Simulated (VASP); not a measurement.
Calculation: PBEsol GGA, VASP's PBE PAW potentials (set 64) (plane waves; VASP).

The input files of a VASP run:

### INCAR
```
# general
SYSTEM =TiSe2
PREC   =Accurate
ENCUT  =500
LREAL  =F
LASPH  =T

# electronic loop
EDIFF  =1E-6
NELM   =100
ALGO   =Normal
LMAXMIX=4

# smearing
ISMEAR =1
SIGMA  =0.1

# functional
GGA    =PS

# ions
IBRION =2
NSW    =40
ISIF   =3
EDIFFG =-0.02
PSTRESS=100

# output
LWAVE  =F
LCHARG =F
```

**POSCAR**
```
TiSe2
1
    1.6654809753    -2.8846977975    -0.0000000000
    1.6654809753     2.8846977975     0.0000000000
   -0.0000000000    -0.0000000000     5.5436781362
Ti Se
1 2
Direct
  0.0000000000   0.0000000000   0.0000000000
  0.3333330000   0.6666670000   0.2831907823
  0.6666670000   0.3333330000   0.7168092177
```

File KPOINTS:
```
Automatic mesh
0
Gamma
11 11 6
0 0 0
```

POTCAR, in this order: Ti_sv Se (PBE.64 set). Program: vasp_std.

Output

### OSZICAR
```
       N       E                     dE             d eps       ncg     rms          rms(c)
DAV:   1     0.199820158990E+03    0.19982E+03   -0.11563E+04  2688   0.149E+03
DAV:   2    -0.108083240731E+01   -0.20090E+03   -0.19890E+03  2856   0.382E+02
DAV:   3    -0.210154583258E+02   -0.19935E+02   -0.19553E+02  4288   0.104E+02
DAV:   4    -0.214951911103E+02   -0.47973E+00   -0.47958E+00  3072   0.170E+01
DAV:   5    -0.215156878816E+02   -0.20497E-01   -0.20496E-01  4456   0.295E+00    0.139E+01
DAV:   6    -0.204946289698E+02    0.10211E+01   -0.36115E+01  3536   0.464E+01    0.903E+00
DAV:   7    -0.194085061481E+02    0.10861E+01   -0.19291E+01  3688   0.300E+01    0.496E+00
DAV:   8    -0.192512199405E+02    0.15729E+00   -0.20309E+00  3328   0.118E+01    0.127E+00
DAV:   9    -0.192388904039E+02    0.12330E-01   -0.16210E-01  3400   0.357E+00    0.375E-01
DAV:  10    -0.192394154395E+02   -0.52504E-03   -0.64491E-03  3032   0.823E-01    0.108E-01
DAV:  11    -0.192394661513E+02   -0.50712E-04   -0.30936E-03  4064   0.435E-01    0.102E-01
DAV:  12    -0.192393722557E+02    0.93896E-04   -0.38495E-04  3344   0.143E-01    0.440E-02
DAV:  13    -0.192393660156E+02    0.62400E-05   -0.81224E-05  3560   0.715E-02    0.791E-03
DAV:  14    -0.192393655363E+02    0.47933E-06   -0.26310E-06  2280   0.123E-02
   1 F= -.15914628E+02 E0= -.15914533E+02  d E =-.159146E+02
       N       E                     dE             d eps       ncg     rms          rms(c)
DAV:   1    -0.192350745462E+02    0.42915E-02   -0.15578E-02  2856   0.167E+00    0.211E-01
DAV:   2    -0.192349826992E+02    0.91847E-04   -0.10381E-02  3496   0.892E-01    0.126E-01
DAV:   3    -0.192345864407E+02    0.39626E-03   -0.40284E-03  3600   0.426E-01    0.529E-02
DAV:   4    -0.192345497425E+02    0.36698E-04   -0.27858E-04  3904   0.157E-01    0.157E-02
DAV:   5    -0.192345550539E+02   -0.53114E-05   -0.18575E-05  3176   0.359E-02    0.101E-02
DAV:   6    -0.192345593674E+02   -0.43135E-05   -0.92065E-06  4096   0.186E-02    0.348E-03
DAV:   7    -0.192345598035E+02   -0.43602E-06   -0.76714E-07  1584   0.628E-03
   2 F= -.15914638E+02 E0= -.15914540E+02  d E =-.106908E-04
```

**OUTCAR**
```
------------------------ aborting loop because EDIFF is reached ----------------------------------------
  FORCE on cell =-STRESS in cart. coord.  units (eV):
  Direction    XX          YY          ZZ          XY          YZ          ZX
  --------------------------------------------------------------------------------------
  Total        3.3777254      3.3777257      3.3757184      0.0000000     -0.0000000      0.0000000
  in kB      101.7411211    101.7411312    101.6806699      0.0000000     -0.0000000      0.0000000
  external PRESSURE =       1.7209740 kB  Pullay stress =     100.0000000 kB
  volume of cell :       53.19
      direct lattice vectors                 reciprocal lattice vectors
     1.665299923 -2.884384220  0.000000000     0.300246216 -0.173347225 -0.000000000
     1.665299923  2.884384220 -0.000000000     0.300246216  0.173347225  0.000000000
     0.000000000 -0.000000000  5.536850930    -0.000000000  0.000000000  0.180608077
  FREE ENERGIE OF THE ION-ELECTRON SYSTEM (eV)
  ---------------------------------------------------
  free  energy   TOTEN  =       -19.2345598035 eV

  energy  without entropy=      -19.2342648131  energy(sigma->0) =      -19.23446147
  enthalpy is  TOTEN    =       -15.9146382843 eV   P V=        3.3199215192

 reached required accuracy - stopping structural energy minimisation
```
(Selected blocks of OUTCAR.)

### CONTCAR
```
TiSe2
   1.00000000000000
     1.6652999234887820   -2.8843842203416932    0.0000000000000000
     1.6652999234887820    2.8843842203416932   -0.0000000000000000
     0.0000000000000000   -0.0000000000000000    5.5368509296180974
  Ti              Se
     1     2
Direct
     0.0000000000000000    0.0000000000000000    1.0000000000000000
     0.3333330000000032    0.6666669999999968    0.2830334840769717
     0.6666669999999968    0.3333330000000032    0.7169665159230284
```

OUTCAR:
```
 val. band max:        6.9039049317   @ k =   0.4545  -0.0000   0.0000

 cond. band min:       6.9086783393   @ k =   0.0000   0.2727   0.1667


 Fermi energy:         6.9086623474

 k-point     1 :       0.0000    0.0000    0.0000
  band No.  band energies     occupation
      1     -49.9616      2.00000
      2     -26.3544      2.00000
      3     -26.2918      2.00000
      4     -26.2918      2.00000
      5      -8.2135      2.00000
      6      -5.8492      2.00000
      7       0.3284      2.00000
      8       4.7709      2.00000
      9       4.7709      2.00000
     10       7.3831     -0.00000
     11       7.6460     -0.00000
     12       7.6460     -0.00000
     13       7.9196     -0.00000
     14       7.9878     -0.00000
     15       7.9878     -0.00000
     16      10.3721      0.00000

 k-point     2 :       0.0909   -0.0000    0.0000
  band No.  band energies     occupation
      1     -49.9602      2.00000
      2     -26.3511      2.00000
      3     -26.3060      2.00000
      4     -26.2950      2.00000
      5      -8.0961      2.00000
      6      -5.8091      2.00000
      7       0.4732      2.00000
      8       4.4975      2.00000
      9       4.7938      2.00000
     10       6.6590      2.00235
     11       7.1176     -0.01184
     12       7.4070     -0.00000
     13       7.6310     -0.00000
     14       8.1707     -0.00000
     15       8.3419     -0.00000
     16      10.3914      0.00000

 k-point     3 :       0.1818   -0.0000    0.0000
  band No.  band energies     occupation
      1     -49.9564      2.00000
      2     -26.3452      2.00000
      3     -26.3411      2.00000
      4     -26.3034      2.00000
      5      -7.7563      2.00000
      6      -5.7018      2.00000
      7       0.8898      2.00000
      8       3.8223      2.00000
      9       4.8389      2.00000
     10       5.0782      2.00000
     11       6.4565      2.00000
     12       6.8029      2.06020
     13       7.3098     -0.00000
...
```

Without a dispersion term in the relaxation, distances and binding between the weakly bound layers, chains or molecules are unreliable, and so is what depends on them.

The compound is TiSe2 in the 1T layered structure. This run relaxes it under an external pressure of 10 GPa. Symmetry was kept, so distortions that lower it aren't found.
